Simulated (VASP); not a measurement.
# ScIn3N4 (P3m1) in VASP: notebook

Runs on ScIn3N4. Level: PBEsol. Tasks: single point, relaxation of cell and atoms.

Program: VASP 6.6.1. These are calculated values, not measurements. Logs are shortened: lines on timing, memory, paths and dates and some standing lists are left out, and cuts for length are marked.

### 1 The cell of the first run

Symmetry: P3m1, No. 156, trigonal system. The conventional cell has a = 3.531 Å, b = 3.531 Å, c = 11.193 Å, α = 90.00°, β = 90.00°, γ = 120.00°. In (site symmetry 3m) has 4 N at 2.15 to 2.17 Å within 2.8 Å. In (site symmetry 3m) has 4 N at 2.15 to 2.17 Å within 2.8 Å. In (site symmetry 3m) has 4 N at 2.15 to 2.17 Å within 2.8 Å. Within 2.8 Å of N (site symmetry 3m) lie 4 In at 2.15 to 2.17 Å. Within 2.8 Å of N (site symmetry 3m) lie 4 In at 2.15 to 2.17 Å. Within 2.8 Å of N (site symmetry 3m) lie 3 Sc at 2.11 Å and 1 In at 2.17 Å. Within 2.8 Å of N (site symmetry 3m) lie 1 Sc at 2.08 Å and 3 In at 2.15 Å. Within 2.8 Å of Sc (site symmetry 3m) lie 4 N at 2.08 to 2.11 Å.

### 2 Single point, PBEsol

File INCAR:

```
SYSTEM = ScIn3N4
  PREC = Accurate
  ENCUT = 520
  EDIFF = 1E-7
  ISMEAR = 0
  SIGMA = 0.1
  LREAL = .FALSE.
  LASPH = .TRUE.
  NELM = 60
  ALGO = Normal
  ISIF = 2
  LWAVE = .FALSE.
  LCHARG = .FALSE.
  GGA = PS
  NBANDS = 45
```

File KPOINTS:

```
Automatic mesh
0
G
  6 6 2
  0 0 0
```

File POSCAR:

```
ScIn3N4
1.0
    3.5313995427      0.0000000000      0.0000000000
   -1.7656997714      3.0582817149      0.0000000000
    0.0000000000      0.0000000000     11.1931076070
In N Sc
3 4 1
Direct
    0.3333333333      0.6666666667     -0.0066103170
    0.6666666667      0.3333333333      0.2484448942
    0.3333333333      0.6666666667      0.5037680500
    0.3333333333      0.6666666667      0.1872803256
    0.6666666667      0.3333333333      0.4422503290
    0.3333333333      0.6666666667      0.6975954551
    0.6666666667      0.3333333333      0.9315262981
    0.6666666667      0.3333333333      0.7457449649
```

Potentials or basis: VASP PAW PBE potentials, release 64 (In_d, N, Sc_sv).

Command:

```
> cat potpaw_PBE.64/In_d/POTCAR potpaw_PBE.64/N/POTCAR potpaw_PBE.64/Sc_sv/POTCAR > POTCAR
> mpirun -np 1 vasp_std > vasp.out
```

OUTCAR:

```text
SYSTEM = ScIn3N4
   PREC = Accurate
   ENCUT = 520
   EDIFF = 1E-7
   ISMEAR = 0
   LREAL = .FALSE.
   LASPH = .TRUE.
   NELM = 60
   ISIF = 2
   GGA = PS

 ion  position               nearest neighbor table
   1  0.333  0.667  0.993-   7 2.15   7 2.15   7 2.15   4 2.17   8 3.44   8 3.44   8 3.44   2 3.51
                             2 3.51   2 3.51
   2  0.667  0.333  0.248-   4 2.15   4 2.15   4 2.15   5 2.17   1 3.51   1 3.51   1 3.51   3 3.51
                             3 3.51   3 3.51
   3  0.333  0.667  0.504-   5 2.15   5 2.15   5 2.15   6 2.17   8 3.39   8 3.39   8 3.39   2 3.51
                             2 3.51   2 3.51
   4  0.333  0.667  0.187-   2 2.15   2 2.15   2 2.15   1 2.17
   5  0.667  0.333  0.442-   3 2.15   3 2.15   3 2.15   2 2.17
   6  0.333  0.667  0.698-   8 2.11   8 2.11   8 2.11   3 2.17
   7  0.667  0.333  0.932-   8 2.08   1 2.15   1 2.15   1 2.15
   8  0.667  0.333  0.746-   7 2.08   6 2.11   6 2.11   6 2.11   3 3.39   3 3.39   3 3.39   1 3.44
                             1 3.44   1 3.44

  LATTYP: Found a hexagonal cell.
 ALAT       =     3.5313995427
 C/A-ratio  =     3.1695953606

  Lattice vectors:

 A1 = (   3.5313995427,   0.0000000000,   0.0000000000)
 A2 = (  -1.7656997714,   3.0582817149,   0.0000000000)
 A3 = (   0.0000000000,   0.0000000000,  11.1931076070)

Analysis of symmetry for initial positions (statically):
=====================================================================
 Subroutine PRICEL returns:
 Original cell was already a primitive cell.

 Routine SETGRP: Setting up the symmetry group for a
 hexagonal supercell.

 Subroutine GETGRP returns: Found  6 space group operations
 (whereof  6 operations were pure point group operations)
 out of a pool of 24 trial point group operations.

The static configuration has the point symmetry C_3v.

Analysis of symmetry for dynamics (positions and initial velocities):
=====================================================================
 Subroutine PRICEL returns:
 Original cell was already a primitive cell.

 Routine SETGRP: Setting up the symmetry group for a
 hexagonal supercell.

 Subroutine GETGRP returns: Found  6 space group operations
 (whereof  6 operations were pure point group operations)
 out of a pool of 24 trial point group operations.

The dynamic configuration has the point symmetry C_3v.

 Subroutine INISYM returns: Found  6 space group operations
 (whereof  6 operations are pure point group operations),
 and found     1 'primitive' translations

[... 101 lines left out ...]
   ISIF   =      2    stress and relaxation
   ISYM   =      2    0-nonsym 1-usesym 2-fastsym
   POTIM  = 0.5000    time-step for ionic-motion
   TEBEG  =    0.0;   TEEND  =   0.0 temperature during run
   PSTRESS=    0.0 pullay stress
   NELECT =      70.0000    total number of electrons
   NUPDOWN=      -1.0000    fix difference up-down
   EMIN   =  10.00;   EMAX   =-10.00  energy-range for DOS
   EFERMI =   0.00;   METHOD = LEGACY
   ISMEAR =     0;   SIGMA  =   0.10  broadening in eV -4-tet -1-fermi 0-gaus
   EFERMI_NEDOS =   21; number of points for ismear=-14 and -15
   IALGO  =     38    algorithm
   IMIX   =      4    mixing-type and parameters
     AMIX     =   0.40;   BMIX     =  1.00
     AMIX_MAG =   1.60;   BMIX_MAG =  1.00
  volume/ion in A,a.u.               =      15.11       101.97
  Fermi-wavevector in a.u.,A,eV,Ry     =   1.364528  2.578584 25.333192  1.861937
  Thomas-Fermi vector in A             =   2.490836
   LORBIT       =      0    0 simple, 1 ext, 2 COOP (PROOUT), +10 PAW based schemes
   GGA     = PS    functional components
   LHFCALC =     F    Hartree Fock is set to
   AEXX    =    0.0000 exact exchange contribution
   IVDW    =     0    specifies the selected vdW correction
   LEPSILON=     F    determine dielectric tensor
   LRPA    =     F    only Hartree local field effects (RPA)
 non-spin polarized calculation
 Gauss-broadening in eV      SIGMA  =   0.10
  energy-cutoff  :      520.00
  volume of cell :      120.89
 maximum number of plane-waves:      3305
 NGX is ok and might be reduce to    28
   NGX = 13   NGY = 13   NGZ = 41

 number of electron      70.0000013 magnetization

 Free energy of the ion-electron system (eV)
  ---------------------------------------------------
  ext. energy  EPLUGINS =         0.00000000
  ---------------------------------------------------
  free energy    TOTEN  =       -53.35140164 eV

  energy without entropy =      -53.35140064  energy(sigma->0) =      -53.35140114

 E-fermi :   5.8544     XC(G=0): -10.9071

 val. band max:        5.5592978089   @ k =   0.0000   0.0000   0.0000
 cond. band min:       6.1263606058   @ k =   0.0000   0.0000   0.0000
 fundamental gap:      0.5670627969
 Fermi energy:         5.8543802006

 k-point     1 :       0.0000    0.0000    0.0000
  band No.  band energies     occupation
      1     -41.7630      2.00000
      2     -20.6492      2.00000
      3     -20.4437      2.00000
      4     -20.4437      2.00000
      5      -9.0506      2.00000
      6      -8.9488      2.00000
[... 661 lines left out ...]
     44      12.0467      0.00000
     45      12.2892      0.00000

------------------------ aborting loop because EDIFF is reached ----------------------------------------

  FORCE on cell =-STRESS in cart. coord.  units (eV):
  Direction    XX          YY          ZZ          XY          YZ          ZX
  --------------------------------------------------------------------------------------
  -------------------------------------------------------------------------------------
  Total        0.2390536      0.2390536      0.2574349     -0.0000000     -0.0000000      0.0000000
  in kB        3.1683337      3.1683337      3.4119530     -0.0000000     -0.0000000      0.0000000
  external PRESSURE =       3.2495402 kB  Pullay stress =       0.0000000 kB

 VOLUME and BASIS-vectors are now :
 -----------------------------------------------------------------------------
  energy-cutoff  :      520.00
  volume of cell :      120.89
      direct lattice vectors                 reciprocal lattice vectors
     3.531399543  0.000000000  0.000000000     0.283173849  0.163490498  0.000000000
    -1.765699771  3.058281715  0.000000000     0.000000000  0.326980996  0.000000000
     0.000000000  0.000000000 11.193107607     0.000000000  0.000000000  0.089340694

 POSITION                                       TOTAL-FORCE (eV/Angst)
 -----------------------------------------------------------------------------------
     -0.00000      2.03885     11.11912        -0.000000     -0.000000      0.008865
      1.76570      1.01943      2.78087         0.000000      0.000000     -0.003291
     -0.00000      2.03885      5.63873         0.000000     -0.000000     -0.016132
     -0.00000      2.03885      2.09625        -0.000000      0.000000      0.005085
      1.76570      1.01943      4.95016        -0.000000      0.000000      0.003078
     -0.00000      2.03885      7.80826         0.000000     -0.000000      0.009575
      1.76570      1.01943     10.42667         0.000000     -0.000000      0.041639
      1.76570      1.01943      8.34720        -0.000000      0.000000     -0.048818
 -----------------------------------------------------------------------------------
    total drift:                               -0.000000      0.000000      0.001521

  FREE ENERGIE OF THE ION-ELECTRON SYSTEM (eV)
  ---------------------------------------------------
  free  energy   TOTEN  =       -53.3514016367 eV

  energy  without entropy=      -53.3514006394  energy(sigma->0) =      -53.35140114
```

OSZICAR:

```text
N       E                     dE             d eps       ncg     rms          rms(c)
DAV:   1     0.957992594746E+03    0.95799E+03   -0.32459E+04  1260   0.207E+03
DAV:   2     0.114829200935E+03   -0.84316E+03   -0.82054E+03  1260   0.595E+02
DAV:   3    -0.502986259601E+02   -0.16513E+03   -0.15959E+03  1599   0.251E+02
DAV:   4    -0.642107553367E+02   -0.13912E+02   -0.13757E+02  1888   0.776E+01
DAV:   5    -0.646060894216E+02   -0.39533E+00   -0.39387E+00  1920   0.138E+01    0.232E+01
DAV:   6    -0.533833237701E+02    0.11223E+02   -0.50417E+01  2320   0.625E+01    0.157E+01
DAV:   7    -0.535186980977E+02   -0.13537E+00   -0.59391E+00  1726   0.146E+01    0.619E+00
DAV:   8    -0.533951521330E+02    0.12355E+00   -0.51144E-01  2008   0.564E+00    0.308E+00
DAV:   9    -0.533534288832E+02    0.41723E-01   -0.73559E-02  2038   0.290E+00    0.959E-01
DAV:  10    -0.533511312161E+02    0.22977E-02   -0.13859E-02  2008   0.984E-01    0.426E-01
DAV:  11    -0.533513636551E+02   -0.23244E-03   -0.34074E-03  1880   0.519E-01    0.120E-01
DAV:  12    -0.533513932928E+02   -0.29638E-04   -0.60295E-04  1928   0.235E-01    0.664E-02
DAV:  13    -0.533513997887E+02   -0.64959E-05   -0.75641E-05  1912   0.103E-01    0.265E-02
DAV:  14    -0.533514014814E+02   -0.16927E-05   -0.25713E-05  2096   0.423E-02    0.202E-02
DAV:  15    -0.533514014516E+02    0.29783E-07   -0.44656E-06  1920   0.176E-02    0.433E-03
DAV:  16    -0.533514016476E+02   -0.19604E-06   -0.11653E-06  1832   0.179E-02    0.635E-03
DAV:  17    -0.533514016367E+02    0.10892E-07   -0.16925E-07   992   0.411E-03
   1 F= -.53351402E+02 E0= -.53351401E+02  d E =-.997272E-06
```

stdout:

```text
POSCAR found type information on POSCAR InN Sc
 POSCAR found :  3 types and       8 ions
 scaLAPACK will be used
 -----------------------------------------------------------------------------
|                                                                             |
|                                                                             |
|     You enforced a specific xc type in the INCAR file but a different       |
|     I HOPE YOU KNOW WHAT YOU ARE DOING!                                     |
|                                                                             |
 -----------------------------------------------------------------------------

 LDA part: xc-table for (Slater+PW92), standard interpolation
 POSCAR, INCAR and KPOINTS ok, starting setup
 FFT: planning ... GRIDC
 FFT: planning ... GRID_SOFT
 FFT: planning ... GRID
 WAVECAR not read
 entering main loop
```

Run time: 2.2 min. Hardware: 1 thread of Intel Xeon Platinum 8259CL at 2.50GHz (Skylake/Cascade Lake), shared host; peak memory 0.27 GiB.

What came out:

```yaml
Free_energy: -53.3514 eV
Pressure: 0.3 GPa
Largest_force: 0.049 eV/Å
Band_gap_on_the_k_mesh: 0.57 eV
```

Forces on the atoms (eV/Å):
```
In   0.000  0.000  0.009
In   0.000  0.000 -0.003
In   0.000  0.000 -0.016
N    0.000  0.000  0.005
N    0.000  0.000  0.003
N    0.000  0.000  0.010
N    0.000  0.000  0.042
Sc   0.000  0.000 -0.049
```

Caveat: the PAW data sets were made with another functional, which shifts forces and pressure a little; spin-orbit coupling is left out, which moves the levels of the heavy elements.

(Continued in part 2 of 2.)
